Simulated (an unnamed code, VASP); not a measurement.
# Si2Ni (NiSi2 (111) cell on the net) in two plane-wave programs

Aim: how closely do two programs agree when they are given the same cell, functional and k mesh? The cell is generated by rule, not measured, and may not be a known phase. The structure shown is the start of the unnamed-code relaxation below; VASP solves that cell, so the two are compared at the walk's first step.

Main program and level: unnamed code; plane waves, with VASP 6.6.1 beside it; PBE.

## 1. Starting point

It takes space group R-3m (No. 166, trigonal). Conventional cell: a = 3.840 Å, b = 3.840 Å, c = 9.277 Å, α = 90.00°, β = 90.00°, γ = 120.00°. Nearest to Si lie 4 Ni at 2.32 to 2.35 Å. Ni has 8 Si at 2.32 to 2.35 Å nearest. Farther neighbours are not listed.

## 2. The unnamed code: relaxation, PBE

The unnamed code runs on its default PAW (the set named soft_2) files.

The two programs are compared at the cell with which this relaxation starts, whose forces are those of its first step.

Contents of input.yaml:

```yaml
crystal:
  lattice:
    - [3.8402969286, 0.0, 0.0]
    - [-1.9201484643, 3.3257946983, 0.0]
    - [0.0, 0.0, 9.2774611815]
  atoms:
    - { symbol: Si, position: [0.6666666667, 0.3333333333, 0.0] }
    - { symbol: Ni, position: [0.0, 0.0, 0.0833333333] }
    - { symbol: Si, position: [0.3333333333, 0.6666666667, 0.1666666667] }
    - { symbol: Si, position: [0.0, 0.0, 0.3333333333] }
    - { symbol: Ni, position: [0.3333333333, 0.6666666667, 0.4166666667] }
    - { symbol: Si, position: [0.6666666667, 0.3333333333, 0.5] }
    - { symbol: Si, position: [0.3333333333, 0.6666666667, 0.6666666667] }
    - { symbol: Ni, position: [0.6666666667, 0.3333333333, 0.75] }
    - { symbol: Si, position: [0.0, 0.0, 0.8333333333] }
hamiltonian:
  xc: pbe
kpoints:
  mp_grid: { grid: [10, 10, 4] }
scf:
  occupations: { method: fermi_dirac, width: 0.05 }
  convergence: { dr2_threshold: 1.0e-09 }
output:
  eigenvalues: true
relax:
  cell: { fix: [a, b, alpha, beta, gamma] }
  f_tol: 0.01
  max_steps: 40
checkpoint:
  write: b7.m.run
  compress: false
  write_wavefunctions: false
```

Started as:

```bash
$ dft run input.yaml --threads 4 --pin off --max-ram 8192MiB --backend cpu --events-out ev --progress --plain --runs-dir out
```

Numbers of over 12 decimals in the logs are rounded to 6 here.

What it wrote:

```text
Warning: relax.cell: scf.convergence.dr2_threshold = 1e-9 eV is looser than the 9e-10 eV advised for a relaxation that steers and ends on the stress (1e-10 eV for each atom of the cell: 9). What an SCF threshold leaves in a stress goes as its square root, and in the free energy as the threshold itself, and one threshold admits the most on a small cell: [figures from the program's tests cut] Set scf.convergence.dr2_threshold to 9e-10 eV or tighter. The threshold is an SCF's pass mark: one that does not reach it within its budget of iterations ends unconverged, or closes short of it on a stop that the run arms, and scf.convergence.dr2_threshold's page says what that costs each kind of run
Engine: dft, aarch64-unknown-linux-gnu
Pseudopotentials: kind: paw
Pseudopotential: Si, paw, valence charge 4, recommended cutoff 420 eV (normal), Si.paw
Pseudopotential: Ni, paw, valence charge 18, recommended cutoff 420 eV (normal), Ni.paw
Functional definition: PBE
  parameter kappa = 0.804
  parameter beta = 0.066725
  exchange = pbe_x(kappa = kappa, mu = beta*pi^2/3)
  correlation = pbe_c(beta = beta)
Crystal: 9 atoms, lattice volume = 118.492 Å³
Basis set: ecut = 420 eV, 2287 PW (Γ), exchange–correlation on 54×54×128 points (8 copies of the dense FFT grid, shifted against one another)
Bands: 48, of which v1, the nominal top of the filled ones, is band 39 counted from 1 (38 counted from 0)
Symmetry: 36 space group operations
Space group: R-3m (ITA 166), of the structure as read, at distance tolerance 4.9e-5 Å
k-points: 50 of 400
Non-local potential: Si, projectors of the file, l = 0: 2, l = 1: 2, l = 2: 2
Non-local potential: Ni, projectors of the file, l = 0: 3, l = 1: 2, l = 2: 3, l = 3: 1
PAW form: soft (Blöchl's): semilocal exchange-correlation on the pseudo side does not see the compensation charge
PAW one-centre angular grid: Si, 110 points (default); XC on 64 Gauss nodes
PAW one-centre angular grid: Ni, 590 points (default); XC on 64 Gauss nodes
Initial density: superposition of atomic densities (neutral atoms: chi_scale 0, normalization atom), corrected by the library's trained network
Initial wavefunctions: pseudopotential atomic-orbital guess
Functional: x = pbe(κ = 0.804, μ = 0.219515), c = pbe(β = 0.066725)
SCF iter   1: F=—  HF=-21337.185224 eV  |F-HF|=—  |Δ(HF+E_count)|=         —  Δρ=9.52e-3  dr2=7.78e-2  ethr=1.77e-3  ⟨swp⟩=7.5  Hψ=10216  notcnv=0  defer=19
preconditioner: auto → Kerker (q_TF=auto, 2.545 Å⁻¹)  [metal: Δε(μ)=0.031 eV  Ē_g=7.421 eV  σ=0.050 eV  W_gap=0.15  n_scr=36 (ndim 8)  ℏωp=25.1 eV  f_vac=0.000  D(μ)=3.10/eV (n_scr^D=24)]
SCF iter   2: F=—  HF=-21337.178247 eV  |F-HF|=—  |Δ(HF+E_count)|=   6.98e-3  Δρ=3.87e-3  dr2=1.57e-2  ethr=9.97e-5  ⟨swp⟩=2.1  Hψ=3193  notcnv=0  defer=88
SCF iter   3: F=—  HF=-21337.176656 eV  |F-HF|=—  |Δ(HF+E_count)|=   1.59e-3  Δρ=5.38e-4  dr2=3.03e-4  ethr=2.01e-5  ⟨swp⟩=1.9  Hψ=2833  notcnv=0  defer=88
SCF iter   4: F=—  HF=-21337.176787 eV  |F-HF|=—  |Δ(HF+E_count)|=   1.31e-4  Δρ=2.09e-4  dr2=7.63e-5  ethr=3.88e-7  ⟨swp⟩=2.0  Hψ=4138  notcnv=0  defer=88
SCF iter   5: F=—  HF=-21337.176784 eV  |F-HF|=—  |Δ(HF+E_count)|=   2.77e-6  Δρ=2.15e-4  dr2=4.17e-5  ethr=9.78e-8  ⟨swp⟩=2.0  Hψ=3644  notcnv=0  defer=88
SCF iter   6: F=—  HF=-21337.176783 eV  |F-HF|=—  |Δ(HF+E_count)|=   1.39e-6  Δρ=9.27e-5  dr2=7.38e-6  ethr=5.34e-8  ⟨swp⟩=2.0  Hψ=3303  notcnv=0  defer=88
SCF iter   7: F=—  HF=-21337.176781 eV  |F-HF|=—  |Δ(HF+E_count)|=   1.44e-6  Δρ=1.61e-5  dr2=3.04e-7  ethr=9.46e-9  ⟨swp⟩=2.4  Hψ=3281  notcnv=0  defer=88
SCF iter   8: F=—  HF=-21337.176782 eV  |F-HF|=—  |Δ(HF+E_count)|=   7.66e-7  Δρ=3.25e-6  dr2=1.42e-8  ethr=3.90e-10  ⟨swp⟩=2.0  Hψ=3674  notcnv=0  defer=88
SCF iter   9: F=-21337.176782 eV  HF=-21337.176782 eV  |F-HF|=4.40e-10  |Δ(HF+E_count)|=   6.26e-9  Δρ=1.09e-6  dr2=8.28e-10  ethr=1.28e-12  ⟨swp⟩=9.8  Hψ=12056  notcnv=0
SCF 1 converged in 9 iterations: F = -21337.176782 eV  dr2 = 8.28e-10
  greatest PAW one-centre occupation: 1.000 electrons in one spin orbital (limit 2), on the Ni atom at site 7 (counted from 0), in its partial waves of l = 1
relax step   1: F+E_penalty+E_count = -21337.17678189 eV  Δ(F+E_penalty+E_count) = +0.000e0 eV  max|allowed force component| = 1.474e-1 eV/Å  Δτ_max = 0.0000 Å  P = +3.526 GPa  Ω = 118.492 Å³  fix = [a, b, alpha, beta, gamma]  reactions: a +2.713, b +2.713 GPa  (9 SCF iters, accepted)
[...]
relax step   4: F+E_penalty+E_count = -21337.20784359 eV  Δ(F+E_penalty+E_count) = -8.367e-5 eV  max|allowed force component| = 2.966e-4 eV/Å  Δτ_max = 0.0001 Å  P = +0.613 GPa  Ω = 120.632 Å³  energy of the carried Pulay correction = -6.158e-4 eV  fix = [a, b, alpha, beta, gamma]  reactions: a +0.918, b +0.918 GPa  (7 SCF iters, accepted)
[...]
relax step   5: F+E_penalty+E_count = -21337.20851389 eV  Δ(F+E_penalty+E_count) = -6.703e-4 eV  max|allowed force component| = 4.321e-4 eV/Å  Δτ_max = 0.0000 Å  P = +0.618 GPa  Ω = 120.632 Å³  fix = [a, b, alpha, beta, gamma]  reactions: a +0.920, b +0.920 GPa  stress off target by 1.34e-2 GPa on what of the cell is left free  SCF on the basis re-selected at this cell (its energy is not comparable with the rows above)  (6 SCF iters)
basis re-selected at this cell: Δ(F+E_penalty+E_count) = -6.703e-4 eV, ΔP = +0.005 GPa vs the last step (what re-selecting the basis moved, of the pressure what is left beyond the Pulay correction that the steps carried, after the strain that the cell walked since its last selection, with what the two solves' SCF thresholds leave and, on support functions, any second-order correction that the steps lacked; it is no m [...]
SCF converged after 6 iterations
Free energy (F): -21337.208514 eV
Harris-Foulkes:  -21337.208514 eV  (|F-HF|=1.46e-11)
Internal energy: -21337.181767 eV  (E = F + TS)
E sigma→0 (E₀):  -21337.195140 eV
Entropy (-TS):   -0.026747 eV (-2.972 meV/atom)
Fermi energy:    12.970724 eV
--- Per-component energies (eV) ---
  E_band       = -1050.042443
  E_kinetic    = 1108.456165
  E_local      = -14788.251692  (includes V_loc(G=0)·N_el)
  E_nonlocal   = 2038.923815
  E_hartree    = 6393.193890
  E_xc         = -596.746332
  E_vxc        = -624.022252  (∫ρ·V_xc dr)
  E_paw        = -7954.329865  (= ΣΔE_a)
  E_vpaw       = -1571.538038  (= ΣTr[D̂ρ^β])
  E_aug_tail   = 0.001753  (compensation charges beyond the density's cutoff)
  E_ewald      = -7538.429501
  E_smearing   = -0.026747  (= −TS)
  E_closure    = 0.000000  (closes the sum)
  Σ components = -21337.208514   (vs F -21337.208514, Δ=0.00e0)
--- Forces (eV/Å), atoms counted from 1 ---
  atom   1  Si     0.00000000    -0.00000000    -0.00043207
  atom   2  Ni     0.00000000     0.00000000     0.00000000
  atom   3  Si     0.00000000     0.00000000     0.00043207
  atom   4  Si     0.00000000    -0.00000000    -0.00043207
  atom   5  Ni     0.00000000     0.00000000    -0.00000000
  atom   6  Si     0.00000000     0.00000000     0.00043207
  atom   7  Si    -0.00000000    -0.00000000    -0.00043207
  atom   8  Ni     0.00000000    -0.00000000     0.00000000
  atom   9  Si     0.00000000     0.00000000     0.00043207
  max |Σ_I F_I| component: 3.70e-17 eV/Å
--- Stress (GPa, compression-positive) ---
        0.919682      -0.000000       0.000000
       -0.000000       0.919682      -0.000000
        0.000000       0.000000       0.013408
  P = ⅓ Tr σ = 0.6176 GPa (6.176 kbar)
--- Band table (eV; the first three rows and the last of 50) ---
  k-point 0: bands = [... 35 lower, 12.2567, 12.5240, 14.3857, 14.3857, 14.6401, 14.6797, 14.6797, 15.0828, ... 5 higher]
  k-point 1: bands = [... 35 lower, 12.8730, 12.8730, 13.6856, 13.9949, 14.1892, 14.1892, 14.6613, 14.8766, ... 5 higher]
  k-point 2: bands = [... 35 lower, 13.5279, 13.5279, 13.5279, 13.5279, 13.6012, 13.6012, 14.7676, 14.8111, ... 5 higher]
  k-point 49: bands = [... 35 lower, 10.2045, 10.6515, 10.8060, 10.8060, 14.1910, 14.1910, 14.8603, 15.1203, ... 5 higher]
--- Relaxed structure (4 steps of the walk, 4 accepted, 1 SCFs on fresh bases) ---
  F+E_penalty+E_count = -21337.20851389 eV   max|allowed force component| = 4.321e-4 eV/Å   (the final SCF, on the basis selected at the relaxed cell)
  cell:  # Å, volume = 120.6324 Å³
    - [3.840297, 0, 0]
    - [-1.920148, 3.325795, 0]
    - [0, 0, 9.445036]
  atoms:
    - { symbol: Si, position: [0.666667, 0.333333, -0.000327041] }
    - { symbol: Ni, position: [0, 0, 0.083333] }
    - { symbol: Si, position: [0.333333, 0.666667, 0.166994] }
    - { symbol: Si, position: [0, 0, 0.333006] }
    - { symbol: Ni, position: [0.333333, 0.666667, 0.416667] }
    - { symbol: Si, position: [0.666667, 0.333333, 0.500327] }
    - { symbol: Si, position: [0.333333, 0.666667, 0.666340] }
    - { symbol: Ni, position: [0.666667, 0.333333, 0.750000] }
    - { symbol: Si, position: [0, 0, 0.833660] }
```

Elapsed: 21 s, on 4 threads of Arm Neoverse V2, shared host; peak memory 0.61 GiB.

## 3. VASP: single point, PBE, start cell, pair 1

The same cell, functional, mesh and smearing now go to VASP, with its own data sets.

Lines of VASP's logs that name or quote its potential files are left out.

Contents of INCAR:

```
SYSTEM = Si2Ni
PREC = Accurate
ENCUT = 520
EDIFF = 1E-06
NELM = 120
ISMEAR = -1
SIGMA = 0.05
LREAL = .FALSE.
ALGO = Normal
GGA = PE
NBANDS = 36
LASPH = .TRUE.
LORBIT = 11
LWAVE = .FALSE.
LCHARG = .FALSE.
ISIF = 2
GGA_COMPAT = .FALSE.
KPAR = 4
```

Contents of POSCAR:

```
Si2Ni
1.0
    3.8402970000      0.0000000000      0.0000000000
   -1.9201480000      3.3257950000      0.0000000000
    0.0000000000      0.0000000000      9.2774610000
Si Ni
6 3
Direct
    0.6666665298      0.3333332331      1.0000000000
    0.3333331964      0.6666665664      0.1666667206
    0.9999998631      0.9999998998      0.3333333333
    0.6666665298      0.3333332331      0.5000000539
    0.3333331964      0.6666665664      0.6666666667
    0.9999998631      0.9999998998      0.8333333872
    0.9999998631      0.9999998998      0.0833333603
    0.3333331964      0.6666665664      0.4166666936
    0.6666665298      0.3333332331      0.7500000269
```

Contents of KPOINTS:

```
Automatic mesh
0
Gamma
10 10 4
0 0 0
```

The projector-augmented-wave data sets are Si and Ni (PBE family, release 64).

Started as:

```bash
$ mpirun -np 4 vasp_std
```

What it wrote:

```text
[banner, memory and clock lines left out]
running    4 mpi-ranks, on    1 nodes
 distrk:  each k-point on    1 cores,    4 groups
 distr:  one band on    1 cores,    1 groups

 POSCAR found type information on POSCAR SiNi
 POSCAR found :  2 types and       9 ions
 LDA part: xc-table for (Slater+PW92), standard interpolation
 POSCAR, INCAR and KPOINTS ok, starting setup
 FFT: planning ... GRIDC
 FFT: planning ... GRID_SOFT
 FFT: planning ... GRID
 WAVECAR not read
 entering main loop
       N       E                     dE             d eps       ncg     rms          rms(c)
DAV:   1     0.334708783652E+03    0.33471E+03   -0.22549E+04  3600   0.160E+03
DAV:   2    -0.274262244322E+02   -0.36214E+03   -0.34835E+03  3604   0.346E+02
DAV:   3    -0.570316965346E+02   -0.29605E+02   -0.28503E+02  4296   0.112E+02
DAV:   4    -0.581512028242E+02   -0.11195E+01   -0.11087E+01  4428   0.201E+01
DAV:   5    -0.581883738398E+02   -0.37171E-01   -0.37127E-01  4696   0.368E+00    0.284E+01
DAV:   6    -0.717168631380E+02   -0.13528E+02   -0.17739E+02  4536   0.198E+02    0.436E+01
DAV:   7    -0.530372226306E+02    0.18680E+02   -0.44766E+01  4332   0.115E+02    0.106E+01
DAV:   8    -0.523270297224E+02    0.71019E+00   -0.14970E+01  5476   0.481E+01    0.658E+00
DAV:   9    -0.520750284772E+02    0.25200E+00   -0.21116E+00  5008   0.180E+01    0.157E+00
DAV:  10    -0.520779814038E+02   -0.29529E-02   -0.47095E-02  4400   0.192E+00    0.918E-01
DAV:  11    -0.520756826056E+02    0.22988E-02   -0.95643E-03  4284   0.493E-01    0.478E-01
DAV:  12    -0.520750755463E+02    0.60706E-03   -0.45210E-03  4580   0.100E+00    0.173E-01
DAV:  13    -0.520750349417E+02    0.40605E-04   -0.44283E-04  4492   0.318E-01    0.204E-02
DAV:  14    -0.520750410642E+02   -0.61224E-05   -0.49540E-05  4476   0.526E-02    0.195E-02
DAV:  15    -0.520750411786E+02   -0.11445E-06   -0.27744E-06  3496   0.197E-02
   1 F= -.52075041E+02 E0= -.52063239E+02  d E =-.236039E-01
```

Parts of OUTCAR (step 3):

```text
ion  position               nearest neighbor table
   1  0.667  0.333  0.000-   9 2.32   7 2.35   7 2.35   7 2.35   6 2.70   6 2.70   6 2.70   2 2.70
                             2 2.70   2 2.70
   2  0.333  0.667  0.167-   8 2.32   7 2.35   7 2.35   7 2.35   3 2.70   3 2.70   3 2.70   1 2.70
                             1 2.70   1 2.70
   3  1.000  1.000  0.333-   7 2.32   8 2.35   8 2.35   8 2.35   2 2.70   2 2.70   2 2.70   4 2.70
                             4 2.70   4 2.70
   4  0.667  0.333  0.500-   9 2.32   8 2.35   8 2.35   8 2.35   5 2.70   5 2.70   5 2.70   3 2.70
                             3 2.70   3 2.70
   5  0.333  0.667  0.667-   8 2.32   9 2.35   9 2.35   9 2.35   4 2.70   4 2.70   4 2.70   6 2.70
                             6 2.70   6 2.70
   6  1.000  1.000  0.833-   7 2.32   9 2.35   9 2.35   9 2.35   1 2.70   1 2.70   1 2.70   5 2.70
                             5 2.70   5 2.70
   7  1.000  1.000  0.083-   3 2.32   6 2.32   1 2.35   2 2.35   2 2.35   1 2.35   1 2.35   2 2.35

  LATTYP: Found a hexagonal cell.
 ALAT       =     3.8402970000
 C/A-ratio  =     2.4158186203

 Subroutine GETGRP returns: Found 12 space group operations
 (whereof  6 operations were pure point group operations)

The static configuration has the point symmetry C_3v.
 The point group associated with its full space group is D_3d.

 Found     50 irreducible k-points:

   k-points           NKPTS =     50   k-points in BZ     NKDIM =     50   number of bands    NBANDS=     36

   dimension x,y,z NGX =    30 NGY =   30 NGZ =   70
   dimension x,y,z NGXF=    60 NGYF=   60 NGZF=  140

   ENCUT  =  520.0 eV  38.22 Ry    6.18 a.u.   7.14  7.14 17.25*2*pi/ulx,y,z

   NELECT =      54.0000    total number of electrons

 k-points in reciprocal lattice and weights: Automatic mesh
   0.00000000  0.00000000  0.00000000       0.003
   0.10000000  0.00000000  0.00000000       0.015
   0.20000000  0.00000000  0.00000000       0.015
   0.30000000  0.00000000  0.00000000       0.015
   0.40000000  0.00000000  0.00000000       0.015
   0.50000000  0.00000000  0.00000000       0.007
   0.10000000  0.10000000  0.00000000       0.015
   0.20000000  0.10000000  0.00000000       0.030
   0.30000000  0.10000000  0.00000000       0.030
[...]
0.40000000  0.20000000  0.50000000       0.015
   0.30000000  0.30000000  0.50000000       0.015

 average (electrostatic) potential at core
       1 -79.8802       2 -79.8802       3 -79.8802       4 -79.8802       5 -79.8802
       6 -79.8802       7 -82.3239       8 -82.3239       9 -82.3239

 E-fermi :  10.4736

 k-point     1 :       0.0000    0.0000    0.0000
  band No.  band energies     occupation
    ...
     21       9.6395      2.00000
     22       9.6395      2.00000
     23       9.6395      2.00000
     24       9.6395      2.00000
     25      10.1420      1.99737
     26      11.8185      0.00000
     27      11.8185      0.00000
     28      12.1061      0.00000
     29      12.1061      0.00000
     30      12.2489      0.00000
    ...

 k-point     2 :       0.1000    0.0000    0.0000
  band No.  band energies     occupation
    ...
     21       8.6247      2.00000
     22       8.9489      2.00000
     23       9.3678      2.00000
     24       9.8781      1.99999
     25       9.9239      1.99997
     26      11.0681      0.00001
     27      11.1999      0.00000
     28      11.2297      0.00000
     29      11.9135      0.00000
     30      12.1176      0.00000
    ...

 k-point     3 :       0.2000    0.0000    0.0000
  band No.  band energies     occupation
    ...
     22       8.2185      2.00000
     23       8.5509      2.00000
     24       8.8577      2.00000
     25       9.5332      2.00000
     26      10.1996      1.99170
     27      10.6110      0.12042
     28      10.6781      0.03291
     29      11.5900      0.00000
     30      11.8223      0.00000
     31      12.8039      0.00000
    ...

  Total        1.9847121      1.9847124      3.7695484      0.0000003      0.0000000      0.0000000
  in kB       26.8360548     26.8360586     50.9695122      0.0000040      0.0000000      0.0000000
  external PRESSURE =      34.8805419 kB  Pullay stress =       0.0000000 kB

  energy-cutoff  :      520.00
  volume of cell :      118.49
      direct lattice vectors                 reciprocal lattice vectors
     3.840297000  0.000000000  0.000000000     0.260396527  0.150339955  0.000000000
    -1.920148000  3.325795000  0.000000000     0.000000000  0.300679988  0.000000000
     0.000000000  0.000000000  9.277461000     0.000000000  0.000000000  0.107788111

 POSITION                                       TOTAL-FORCE (eV/Angst)
 -----------------------------------------------------------------------------------
      1.92015      1.10860      0.00000        -0.000000     -0.000000      0.147009
     -0.00000      2.21720      1.54624        -0.000000      0.000000     -0.147009
      1.92015      3.32579      3.09249         0.000000      0.000000      0.147009
      1.92015      1.10860      4.63873         0.000000     -0.000000     -0.147009
     -0.00000      2.21720      6.18497         0.000000      0.000000      0.147009
      1.92015      3.32579      7.73122        -0.000000      0.000000     -0.147009
      1.92015      3.32579      0.77312        -0.000000     -0.000000     -0.000000
     -0.00000      2.21720      3.86561        -0.000000     -0.000000     -0.000000
      1.92015      1.10860      6.95810         0.000000      0.000000     -0.000000
 -----------------------------------------------------------------------------------
    total drift:                                0.000075      0.000077     -0.000002

  FREE ENERGIE OF THE ION-ELECTRON SYSTEM (eV)
  ---------------------------------------------------
  free  energy   TOTEN  =       -52.0750411786 eV

  energy  without entropy=      -52.0514372672  energy(sigma->0) =      -52.06323922

 total charge
# of ion       s       p       d       tot
------------------------------------------
    1        0.742   0.844   0.000   1.587
    2        0.742   0.844   0.000   1.587
    3        0.742   0.844   0.000   1.587
    4        0.742   0.844   0.000   1.587
    5        0.742   0.844   0.000   1.587
    6        0.742   0.844   0.000   1.587
    7        0.559   0.799   8.451   9.808
    8        0.559   0.799   8.451   9.808
    9        0.559   0.799   8.451   9.808
--------------------------------------------------
tot          6.132   7.461  25.352  38.945

[... 3 further parts left out ...]
```

This run has no spin polarisation, so a moment on Ni, if there is one, isn't seen.

## 4. Comparison

Known differences besides the potentials themselves: the data sets hold 78 valence electrons in the unnamed code (on its default PAW (the set named soft_2) files) and 54 in VASP; the cutoff is 420 eV in the unnamed code and 520 eV in VASP. Total energies have different zeros and are not compared.

Forces (eV/Å; atoms numbered as in POSCAR):

```csv
atom,"unnamed code x, y, z","VASP x, y, z"
Si1,"0.000, 0.000, 0.147","0.000, 0.000, 0.147"
Si2,"0.000, 0.000, -0.147","0.000, 0.000, -0.147"
Si3,"0.000, 0.000, 0.147","0.000, 0.000, 0.147"
Si4,"0.000, 0.000, -0.147","0.000, 0.000, -0.147"
Si5,"0.000, 0.000, 0.147","0.000, 0.000, 0.147"
Si6,"0.000, 0.000, -0.147","0.000, 0.000, -0.147"
Ni7,"0.000, 0.000, 0.000","0.000, 0.000, 0.000"
Ni8,"0.000, 0.000, 0.000","0.000, 0.000, 0.000"
Ni9,"0.000, 0.000, 0.000","0.000, 0.000, 0.000"
```

The forces differ by 0.2 meV/Å r.m.s., which is 0.2 % of the r.m.s. force of 0.069 eV/Å (both taken over all components).

(Continued in part 2 of 2.)

[Lines on the potential files, build, host, timing and source positions are cut from VASP's logs without a mark.]

[Logs are printed without paths, hosts, clocks, repeated set-up lines and the standing remarks that a program may print on its own settings, such as how far it seeks lower states.]

[Hosts, paths, dates, database ids (printed as entryN), source tags and the programs' standing remarks are cut or masked in the printed files.]

[VASP runs that did not converge can be left out without a line of their own.]
